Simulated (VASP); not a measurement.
OSZICAR of a VASP run on Hf3N4 (space group I-43d):

OSZICAR:
```
       N       E                     dE             d eps       ncg     rms          rms(c)
DAV:   1     0.509774543625E+03    0.50977E+03   -0.48016E+04  1920   0.138E+03
DAV:   2    -0.139235980231E+03   -0.64901E+03   -0.62473E+03  2392   0.380E+02
DAV:   3    -0.173894643062E+03   -0.34659E+02   -0.34428E+02  2304   0.769E+01
DAV:   4    -0.174406242878E+03   -0.51160E+00   -0.51021E+00  2264   0.102E+01
DAV:   5    -0.174416689618E+03   -0.10447E-01   -0.10438E-01  2248   0.118E+00    0.141E+02
DAV:   6    -0.148703163315E+03    0.25714E+02   -0.15194E+02  2072   0.386E+01    0.116E+02
DAV:   7    -0.148371690030E+03    0.33147E+00   -0.92453E+00  2200   0.126E+01    0.633E+01
DAV:   8    -0.148302070653E+03    0.69619E-01   -0.48020E-01  2244   0.338E+00    0.132E+01
DAV:   9    -0.148268988860E+03    0.33082E-01   -0.19520E-01  2272   0.163E+00    0.578E+00
DAV:  10    -0.148265965404E+03    0.30235E-02   -0.21095E-02  2156   0.611E-01    0.325E-01
DAV:  11    -0.148265971990E+03   -0.65859E-05   -0.11931E-03  2256   0.155E-01    0.883E-02
DAV:  12    -0.148265968516E+03    0.34743E-05   -0.19475E-05  2284   0.225E-02    0.605E-02
DAV:  13    -0.148265970148E+03   -0.16324E-05   -0.12563E-06  1496   0.635E-03    0.159E-02
DAV:  14    -0.148265969713E+03    0.43541E-06   -0.23260E-07  1296   0.213E-03
   1 F= -.14826597E+03 E0= -.14826597E+03  d E =-.139215E-32
```

Question: Which electronic solver shows in the log?

Answer: It is blocked Davidson (ALGO = Normal, or the opening steps of other solvers). The INCAR had ALGO = Normal.

Question: Can the final energy be trusted as converged?

Answer: Self-consistency was reached. It stopped with EDIFF = 1E-6, NELM = 100 (PBE GGA, plane waves, VASP's PBE PAW potentials (set 64)).

The structure comes from a computed database's Hf3N4 entry, with its cell rescaled. It was not relaxed afterwards and is compressed, under a computed pressure of about 11.5 GPa.
